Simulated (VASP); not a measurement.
Data:

```
CELL_PARAMETERS angstrom
      0.00000     3.32551     3.26372
      3.38350     0.00000     3.26372
      3.38350     3.32551     0.00000
ATOMIC_POSITIONS crystal
  Sr 0.00000 0.00000 0.00000
  Te 0.48721 0.51279 0.51279
```

Level of theory: PBE GGA, VASP's PBE PAW potentials (set 64) (plane waves; VASP 6.6.1). Run with 400 eV cut-off, 6×6×6 Γ-centred mesh, Gaussian smearing of 0.050 eV, potentials Sr_sv Te.

Give the force on each atom (eV/Å).

| atom | Fx | Fy | Fz |
|---|---|---|---|
| Sr1 | 0.176 | 0.000 | 0.000 |
| Te2 | -0.176 | 0.000 | 0.000 |

Give the stress tensor in GPa (positive for a compressed cell).

```
0.21  0.00  0.00
0.00  1.13  0.00
0.00  0.00  2.68
```
The pressure is its mean diagonal, 1.34 GPa.

The compound is SrTe in the rock salt structure. The cell was not relaxed at this level, atoms are displaced from their ideal sites.
